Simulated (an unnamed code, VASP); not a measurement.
## Cross-check of Ta32Cu55 (Cu(111) on Ta(110), film 8.4 A thick) between VASP and the unnamed code

One calculation is typed for both programs; each brings its own data sets. How far apart do they land? Of the first pair: The structure shown is the start of the unnamed-code relaxation below; VASP solves that cell, so the two are compared at the walk's first step.

Calculated with the unnamed code; plane waves, with VASP 6.6.1 beside it; PBE.

**1. Starting point**

The cell holds 87 atoms: 32 Ta and 55 Cu. Cell: a = 6.640 Å, b = 9.390 Å, c = 31.687 Å, α = 90.0°, β = 90.0°, γ = 90.0°. It derives from Ta. As first built, before any earlier steps moved the atoms or strained the cell (in the runner's words): Cu(111) slab, 5 repeats (8.4 A between outer planes), strained in the plane by up to 3.6 % to a cell of 62 A^2 of Ta(110) (4 repeats);, lowest layers held; starting gap 2.25 A. Of 4 lateral registries the lowest after a short relaxation was kept. Relaxed with the MACE-MP-0b2 potential. Lattice constants are starting values near those of PBE. Vacuum lies along c.

**2. The unnamed code: relaxation, PBE**

The unnamed code runs on its default PAW (the set named soft_2) files.

The two programs are compared at the cell with which this relaxation starts, whose forces are those of its first step.

Contents of input.yaml:

```yaml
crystal:
  lattice:
    - [6.64, 0.0, 0.0]
    - [0.0, 9.39038, 0.0]
    - [0.0, 0.0, 31.68746]
  atoms:
    - { symbol: Ta, position: [0.00133, 0.4993, 0.22244] }
    - { symbol: Ta, position: [0.24924, 0.50023, 0.29599] }
    - { symbol: Ta, position: [0.99599, 0.49976, 0.36936] }
    - { symbol: Ta, position: [0.24324, 0.49784, 0.44313] }
    - { symbol: Ta, position: [0.24892, 0.75129, 0.21986] }
    - { symbol: Ta, position: [0.49789, 0.75245, 0.29617] }
    - { symbol: Ta, position: [0.24666, 0.74931, 0.36963] }
    - { symbol: Ta, position: [0.49941, 0.75172, 0.4427] }
    - { symbol: Ta, position: [0.003, 0.00152, 0.22094] }
    - { symbol: Ta, position: [0.24891, 1.0e-05, 0.29493] }
    - { symbol: Ta, position: [0.9973, 0.99976, 0.36873] }
    - { symbol: Ta, position: [0.25053, 0.00142, 0.44142] }
    - { symbol: Ta, position: [0.2506, 0.25284, 0.22085] }
    - { symbol: Ta, position: [0.5047, 0.24935, 0.29469] }
    - { symbol: Ta, position: [0.24763, 0.2498, 0.36824] }
    - { symbol: Ta, position: [0.49164, 0.24819, 0.44204] }
    - { symbol: Ta, position: [0.49899, 0.49979, 0.2218] }
    - { symbol: Ta, position: [0.75067, 0.49721, 0.29456] }
    - { symbol: Ta, position: [0.49756, 0.50076, 0.36936] }
    - { symbol: Ta, position: [0.74016, 0.50106, 0.44296] }
    - { symbol: Ta, position: [0.74869, 0.75207, 0.22076] }
    - { symbol: Ta, position: [0.99752, 0.75121, 0.295] }
    - { symbol: Ta, position: [0.74808, 0.74973, 0.36942] }
    - { symbol: Ta, position: [0.00077, 0.74879, 0.44326] }
    - { symbol: Ta, position: [0.50549, 0.99909, 0.22017] }
    - { symbol: Ta, position: [0.74579, 0.00186, 0.29487] }
    - { symbol: Ta, position: [0.49743, 0.99961, 0.36852] }
    - { symbol: Ta, position: [0.74753, 0.00038, 0.44199] }
    - { symbol: Ta, position: [0.75307, 0.25226, 0.22046] }
    - { symbol: Ta, position: [0.99935, 0.24838, 0.29454] }
    - { symbol: Ta, position: [0.74717, 0.25088, 0.3689] }
    - { symbol: Ta, position: [0.99363, 0.24965, 0.44132] }
    - { symbol: Cu, position: [0.92084, 0.75244, 0.52284] }
    - { symbol: Cu, position: [0.87726, 0.91181, 0.5833] }
    - { symbol: Cu, position: [0.73667, 0.78897, 0.6495] }
    - { symbol: Cu, position: [0.95695, 0.76009, 0.71483] }
    - { symbol: Cu, position: [0.9052, 0.91336, 0.77995] }
    - { symbol: Cu, position: [0.20455, 0.58092, 0.52091] }
    - { symbol: Cu, position: [0.15163, 0.72735, 0.58539] }
    - { symbol: Cu, position: [0.00954, 0.60564, 0.65053] }
    - { symbol: Cu, position: [0.22985, 0.57755, 0.71524] }
    - { symbol: Cu, position: [0.17934, 0.7316, 0.78072] }
    - { symbol: Cu, position: [0.57101, 0.65525, 0.5192] }
    - { symbol: Cu, position: [0.51214, 0.81379, 0.58332] }
    - { symbol: Cu, position: [0.37372, 0.69688, 0.64993] }
    - { symbol: Cu, position: [0.5937, 0.66868, 0.71512] }
    - { symbol: Cu, position: [0.54246, 0.8226, 0.7803] }
    - { symbol: Cu, position: [0.85562, 0.47835, 0.52075] }
    - { symbol: Cu, position: [0.78614, 0.63118, 0.58624] }
    - { symbol: Cu, position: [0.6444, 0.51298, 0.65033] }
    - { symbol: Cu, position: [0.86494, 0.4858, 0.71534] }
    - { symbol: Cu, position: [0.81604, 0.64046, 0.7811] }
    - { symbol: Cu, position: [0.13242, 0.30715, 0.51635] }
    - { symbol: Cu, position: [0.06436, 0.45161, 0.58522] }
    - { symbol: Cu, position: [0.91567, 0.33218, 0.64874] }
    - { symbol: Cu, position: [0.1357, 0.30373, 0.71426] }
    - { symbol: Cu, position: [0.08781, 0.45765, 0.78101] }
    - { symbol: Cu, position: [0.48465, 0.39811, 0.51464] }
    - { symbol: Cu, position: [0.42498, 0.54099, 0.58477] }
    - { symbol: Cu, position: [0.28096, 0.42285, 0.64979] }
    - { symbol: Cu, position: [0.49982, 0.39479, 0.715] }
    - { symbol: Cu, position: [0.4518, 0.54909, 0.78113] }
    - { symbol: Cu, position: [0.74966, 0.21186, 0.5112] }
    - { symbol: Cu, position: [0.6965, 0.35914, 0.58245] }
    - { symbol: Cu, position: [0.55171, 0.2421, 0.64811] }
    - { symbol: Cu, position: [0.77132, 0.21388, 0.71382] }
    - { symbol: Cu, position: [0.72288, 0.3664, 0.78074] }
    - { symbol: Cu, position: [0.00957, 0.02378, 0.51119] }
    - { symbol: Cu, position: [0.97071, 0.18079, 0.57899] }
    - { symbol: Cu, position: [0.82553, 0.06319, 0.64763] }
    - { symbol: Cu, position: [0.045, 0.0332, 0.71354] }
    - { symbol: Cu, position: [0.99457, 0.18497, 0.77988] }
    - { symbol: Cu, position: [0.38412, 0.1156, 0.51564] }
    - { symbol: Cu, position: [0.33686, 0.27096, 0.58195] }
    - { symbol: Cu, position: [0.18783, 0.1516, 0.64705] }
    - { symbol: Cu, position: [0.4081, 0.12292, 0.71329] }
    - { symbol: Cu, position: [0.35846, 0.27511, 0.78022] }
    - { symbol: Cu, position: [0.64206, 0.92553, 0.51807] }
    - { symbol: Cu, position: [0.60735, 0.09155, 0.58042] }
    - { symbol: Cu, position: [0.46285, 0.9708, 0.6475] }
    - { symbol: Cu, position: [0.6824, 0.94231, 0.7137] }
    - { symbol: Cu, position: [0.6313, 0.09428, 0.77959] }
    - { symbol: Cu, position: [0.28416, 0.84055, 0.51383] }
    - { symbol: Cu, position: [0.2406, 0.99694, 0.58045] }
    - { symbol: Cu, position: [0.09996, 0.88099, 0.64891] }
    - { symbol: Cu, position: [0.31982, 0.85124, 0.71423] }
    - { symbol: Cu, position: [0.26814, 0.00406, 0.77959] }
kpoints:
  mp_grid: { grid: [3, 2, 1] }
hamiltonian:
  xc: pbe
scf:
  occupations: { method: fermi_dirac, width: 0.1 }
output:
  forces: true
relax:
  f_tol: 0.04
  max_steps: 150
  constraints:
    - { sites: [0, 1, 4, 5, 8, 9, 12, 13, 16, 17, 20, 21, 24, 25, 28, 29], fix: xyz }
```

Run with:

```bash
> dft run input.yaml --threads 11 --pin off --max-ram 102400MiB --backend cuda --events-out ev --progress --plain --runs-dir out
```

Numbers of over 12 decimals in the logs are rounded to 6 here.

The program printed:

```text
Engine: dft, x86_64-unknown-linux-gnu
Pseudopotentials: kind: paw
Pseudopotential: Ta, paw, valence charge 13, recommended cutoff 420 eV (normal), Ta.paw
Pseudopotential: Cu, paw, valence charge 19, recommended cutoff 420 eV (normal), Cu.paw
Functional definition: PBE
  parameter kappa = 0.804
  parameter beta = 0.066725
  exchange = pbe_x(kappa = kappa, mu = beta*pi^2/3)
  correlation = pbe_c(beta = beta)
device memory: the entry about to start is reckoned to put 37.8 GiB on a device that reports 78.6 GiB free
GPU FFT provider: cuFFT
GPU libraries: cuBLAS 13.8.2, cuFFT 12.4.0, cuSOLVER 12.3.4
Crystal: 87 atoms, lattice volume = 1975.780 Å³
Basis set: ecut = 420 eV, 38569 PW (Γ), exchange–correlation on 90×128×432 points (8 copies of the dense FFT grid, shifted against one another)
Bands: 877, of which v1, the nominal top of the filled ones, is band 731 counted from 1 (730 counted from 0)
Symmetry: 1 space group operations
Space group: P1 (ITA 1), of the structure as read, at distance tolerance 1.3e-4 Å
k-points: 4 of 6 (time reversal used)
Non-local potential: Ta, projectors of the file, l = 0: 3, l = 1: 2, l = 2: 2, l = 3: 1
Non-local potential: Cu, projectors of the file, l = 0: 3, l = 1: 2, l = 2: 3, l = 3: 1
PAW form: soft (Blöchl's): semilocal exchange-correlation on the pseudo side does not see the compensation charge
PAW one-centre angular grid: Ta, 590 points (default); XC on 64 Gauss nodes
PAW one-centre angular grid: Cu, 590 points (default); XC on 64 Gauss nodes
Initial density: superposition of atomic densities (neutral atoms: chi_scale 0, normalization atom), corrected by the library's trained network
Initial wavefunctions: pseudopotential atomic-orbital guess
GPU buffer pool allocated for 622080 grid points (all kernels)
GPU transforms: local potential and band sums: pruned to the plane-wave sphere, on 45×64×216
Functional: x = pbe(κ = 0.804, μ = 0.219515), c = pbe(β = 0.066725)
SCF iter   1: F=—  HF=-682201.031508 eV  |F-HF|=—  |Δ(HF+E_count)|=         —  Δρ=1.04e-2  dr2=8.25e1  ethr=1.77e-3  ⟨swp⟩=7.0  Hψ=12917  notcnv=0  defer=99
preconditioner: auto → LDOS  [metal: Δε(μ)=0.010 eV  Ē_g=5.908 eV  σ=0.100 eV  W_gap=0.03  n_scr=580 (ndim 8)  ℏωp=23.1 eV  f_vac=0.342  D(μ)=51.42/eV (n_scr^D=346)  β→1.0]
SCF iter   2: F=—  HF=-682200.101680 eV  |F-HF|=—  |Δ(HF+E_count)|=   9.30e-1  Δρ=3.88e-3  dr2=2.63e0  ethr=1.77e-3  ⟨swp⟩=1.2  Hψ=4037  notcnv=0  defer=220
SCF iter   3: F=—  HF=-682200.152866 eV  |F-HF|=—  |Δ(HF+E_count)|=   5.12e-2  Δρ=4.85e-3  dr2=4.38e-1  ethr=1.80e-4  ⟨swp⟩=2.0  Hψ=4806  notcnv=0  defer=314
SCF iter   4: F=—  HF=-682200.115839 eV  |F-HF|=—  |Δ(HF+E_count)|=   3.70e-2  Δρ=9.19e-4  dr2=4.91e-2  ethr=3.00e-5  ⟨swp⟩=2.0  Hψ=5290  notcnv=0  defer=314
SCF iter   5: F=—  HF=-682200.121737 eV  |F-HF|=—  |Δ(HF+E_count)|=   5.90e-3  Δρ=2.83e-4  dr2=1.30e-3  ethr=3.36e-6  ⟨swp⟩=2.0  Hψ=4125  notcnv=0  defer=314
SCF iter   6: F=—  HF=-682200.106057 eV  |F-HF|=—  |Δ(HF+E_count)|=   1.57e-2  Δρ=1.78e-4  dr2=6.09e-4  ethr=8.88e-8  ⟨swp⟩=2.2  Hψ=6269  notcnv=0  defer=285
SCF iter   7: F=—  HF=-682200.106095 eV  |F-HF|=—  |Δ(HF+E_count)|=   3.80e-5  Δρ=6.44e-5  dr2=9.02e-5  ethr=4.17e-8  ⟨swp⟩=2.0  Hψ=4655  notcnv=0  defer=285
SCF iter   8: F=-682200.106088 eV  HF=-682200.106099 eV  |F-HF|=1.07e-5  |Δ(HF+E_count)|=   4.11e-6  Δρ=3.51e-5  dr2=2.22e-5  ethr=2.74e-9  ⟨swp⟩=4.0  Hψ=10750  notcnv=0
SCF 1 converged in 8 iterations: F = -682200.106088 eV  dr2 = 2.22e-5
  greatest PAW one-centre occupation: 1.000 electrons in one spin orbital (limit 2), on the Cu atom at site 51 (counted from 0), in its partial waves of l = 0
relax step   1: F+E_penalty+E_count = -682200.10608805 eV  Δ(F+E_penalty+E_count) = +0.000e0 eV  max|allowed force component| = 2.648e-1 eV/Å  Δτ_max = 0.0000 Å  (8 SCF iters, dr2 threshold 4.00e-5 eV, accepted)
device memory: the entry about to start is reckoned to put 35.8 GiB (of the 37.8 GiB reckoned in all, the device holds 2.0 GiB already) on a device that reports 76.5 GiB free
GPU FFT provider: cuFFT
GPU libraries: cuBLAS 13.8.2, cuFFT 12.4.0, cuSOLVER 12.3.4
Initial density: handed on by an earlier stage of this run
Initial wavefunctions: those handed on with the density
GPU buffer pool allocated for 622080 grid points (all kernels)
GPU transforms: local potential and band sums: pruned to the plane-wave sphere, on 45×64×216
iter 1 solved again at ethr=2.67e-4 eV; its pass at ethr=3.10e-3 eV (dr2=3.91e0 eV) is discarded
SCF iter   1: F=—  HF=-682200.419293 eV  |F-HF|=—  |Δ(HF+E_count)|=         —  Δρ=7.41e-3  dr2=3.32e0  ethr=2.67e-4  ⟨swp⟩=1.0  Hψ=11187  notcnv=0  defer=259
preconditioner: auto → LDOS  [metal: Δε(μ)=0.007 eV  Ē_g=6.066 eV  σ=0.100 eV  W_gap=0.02  n_scr=580 (ndim 8)  ℏωp=23.1 eV  f_vac=0.343  D(μ)=55.33/eV (n_scr^D=384)  β→1.0]
[...]
atom  54  Cu     0.00125807     0.00077193     0.00325037
  atom  55  Cu     0.00344172     0.00086386     0.00032835
  atom  56  Cu     0.00039907    -0.00092371    -0.00002592
  atom  57  Cu     0.00333152     0.00117780     0.00245552
  atom  58  Cu     0.00100337     0.00143779     0.00189547
  atom  59  Cu     0.00281310    -0.00240631    -0.00079950
  atom  60  Cu     0.00219397     0.00029871    -0.00075377
  atom  61  Cu    -0.00053731    -0.00098245    -0.00097652
  atom  62  Cu     0.00312708     0.00032429     0.00158352
  atom  63  Cu    -0.00050938     0.00138519     0.00301741
  atom  64  Cu    -0.00045604    -0.00400262     0.00147777
  atom  65  Cu     0.00078431    -0.00090721    -0.00112731
  atom  66  Cu    -0.00018812    -0.00102485    -0.00105897
  atom  67  Cu     0.00309041     0.00040003     0.00133596
  atom  68  Cu     0.00050219     0.00067307     0.00147987
  atom  69  Cu     0.00032514    -0.00216468     0.00000795
  atom  70  Cu     0.00203036    -0.00079471    -0.00087254
  atom  71  Cu     0.00028671    -0.00024102    -0.00092022
  atom  72  Cu     0.00333888     0.00030901    -0.00042974
  atom  73  Cu    -0.00174005     0.00101509     0.00565294
  atom  74  Cu     0.00109933    -0.00080007     0.00012237
  atom  75  Cu     0.00266490     0.00047711    -0.00186129
  atom  76  Cu     0.00055090    -0.00022420    -0.00110844
  atom  77  Cu     0.00258374     0.00015430     0.00094918
  atom  78  Cu     0.00511188    -0.00244184     0.00133603
  atom  79  Cu     0.00034238     0.00230433    -0.00131232
  atom  80  Cu     0.00278508    -0.00028779    -0.00183681
  atom  81  Cu     0.00064736    -0.00022846    -0.00092724
  atom  82  Cu     0.00263928    -0.00042587    -0.00022510
  atom  83  Cu    -0.00385689    -0.00137608     0.00442245
  atom  84  Cu    -0.00008556    -0.00156626     0.00114186
  atom  85  Cu     0.00382512    -0.00090929    -0.00055662
  atom  86  Cu    -0.00028085    -0.00052975    -0.00012521
  atom  87  Cu     0.00350294     0.00024457    -0.00036795
  max |Σ_I F_I| component: 1.26e-4 eV/Å
--- Relaxed structure (4 steps of the walk, 3 accepted, 0 SCFs on fresh bases) ---
  F+E_penalty+E_count = -682200.25354350 eV   max|allowed force component| = 1.303e-2 eV/Å
  atoms:
    - { symbol: Ta, position: [0.00133, 0.499300, 0.22244] }
    - { symbol: Ta, position: [0.24924, 0.50023, 0.29599] }
    - { symbol: Ta, position: [0.997378, 0.499654, 0.369480] }
    - { symbol: Ta, position: [0.252383, 0.494558, 0.442331] }
    - { symbol: Ta, position: [0.248920, 0.75129, 0.21986] }
    - { symbol: Ta, position: [0.49789, 0.75245, 0.29617] }
    - { symbol: Ta, position: [0.247355, 0.749496, 0.368804] }
    - { symbol: Ta, position: [0.494347, 0.754624, 0.441842] }
    - { symbol: Ta, position: [0.003, 0.00152, 0.22094] }
    - { symbol: Ta, position: [0.24891, 1.0e-5, 0.29493] }
    - { symbol: Ta, position: [0.998290, 0.999921, 0.367850] }
    - { symbol: Ta, position: [0.247183, 0.00279542, 0.440849] }
    - { symbol: Ta, position: [0.2506, 0.25284, 0.22085] }
    - { symbol: Ta, position: [0.5047, 0.24935, 0.29469] }
    - { symbol: Ta, position: [0.247531, 0.249680, 0.368480] }
    - { symbol: Ta, position: [0.497835, 0.246738, 0.441105] }
    - { symbol: Ta, position: [0.49899, 0.499790, 0.2218] }
    - { symbol: Ta, position: [0.75067, 0.49721, 0.29456] }
    - { symbol: Ta, position: [0.499075, 0.500238, 0.368692] }
    - { symbol: Ta, position: [0.734476, 0.500697, 0.441968] }
    - { symbol: Ta, position: [0.74869, 0.75207, 0.22076] }
    - { symbol: Ta, position: [0.997520, 0.75121, 0.295] }
    - { symbol: Ta, position: [0.749687, 0.750714, 0.369735] }
    - { symbol: Ta, position: [0.011448, 0.749763, 0.442635] }
    - { symbol: Ta, position: [0.50549, 0.999090, 0.22017] }
    - { symbol: Ta, position: [0.74579, 0.00186, 0.29487] }
    - { symbol: Ta, position: [0.498733, 1.000131, 0.368579] }
    - { symbol: Ta, position: [0.755830, 0.00101347, 0.441063] }
    - { symbol: Ta, position: [0.75307, 0.25226, 0.22046] }
    - { symbol: Ta, position: [0.99935, 0.24838, 0.29454] }
    - { symbol: Ta, position: [0.748630, 0.250056, 0.367994] }
    - { symbol: Ta, position: [0.989439, 0.250173, 0.440797] }
    - { symbol: Cu, position: [0.909153, 0.752904, 0.520828] }
    - { symbol: Cu, position: [0.878448, 0.911241, 0.583091] }
    - { symbol: Cu, position: [0.738167, 0.789075, 0.649442] }
    - { symbol: Cu, position: [0.963378, 0.760381, 0.715500] }
    - { symbol: Cu, position: [0.913039, 0.912964, 0.780497] }
    - { symbol: Cu, position: [0.201496, 0.582423, 0.519559] }
    - { symbol: Cu, position: [0.149974, 0.727776, 0.584910] }
    - { symbol: Cu, position: [0.010480, 0.605817, 0.650532] }
    - { symbol: Cu, position: [0.235751, 0.577815, 0.716017] }
    - { symbol: Cu, position: [0.186438, 0.731254, 0.780971] }
    - { symbol: Cu, position: [0.570740, 0.652705, 0.517681] }
    - { symbol: Cu, position: [0.514129, 0.812659, 0.583427] }
    - { symbol: Cu, position: [0.373647, 0.697444, 0.650072] }
    - { symbol: Cu, position: [0.599601, 0.669239, 0.715605] }
    - { symbol: Cu, position: [0.549959, 0.822286, 0.780599] }
    - { symbol: Cu, position: [0.864262, 0.476566, 0.518350] }
    - { symbol: Cu, position: [0.788970, 0.629330, 0.585506] }
    - { symbol: Cu, position: [0.645475, 0.514004, 0.650333] }
    - { symbol: Cu, position: [0.871451, 0.486415, 0.715820] }
    - { symbol: Cu, position: [0.822802, 0.639971, 0.780990] }
    - { symbol: Cu, position: [0.139172, 0.303799, 0.515231] }
    - { symbol: Cu, position: [0.067576, 0.450491, 0.584800] }
    - { symbol: Cu, position: [0.918053, 0.332858, 0.649051] }
    - { symbol: Cu, position: [0.143218, 0.304499, 0.715292] }
[...]
- { symbol: Cu, position: [0.465028, 0.971267, 0.648221] }
    - { symbol: Cu, position: [0.690045, 0.942469, 0.714693] }
    - { symbol: Cu, position: [0.639560, 0.094151, 0.780367] }
    - { symbol: Cu, position: [0.278623, 0.837511, 0.513555] }
    - { symbol: Cu, position: [0.243266, 0.997187, 0.581138] }
    - { symbol: Cu, position: [0.101108, 0.881405, 0.649307] }
    - { symbol: Cu, position: [0.326760, 0.851692, 0.715044] }
    - { symbol: Cu, position: [0.276140, 0.00361537, 0.780409] }
```

The job ended after 13 s (1 × NVIDIA H100 80GB HBM3 with 11 threads of AMD EPYC 7R13 (Zen 3), shared host; peak memory 1.7 GiB).

[end of part 1 of 2]

[Lines on the potential files, build, host, timing and source positions are cut from VASP's logs without a mark.]

[Logs are printed without paths, hosts, clocks, repeated set-up lines and the standing remarks that a program may print on its own settings, such as how far it seeks lower states.]

[Hosts, paths, dates, database ids (printed as entryN), source tags and the programs' standing remarks are cut or masked in the printed files.]

[VASP runs that did not converge can be left out without a line of their own.]
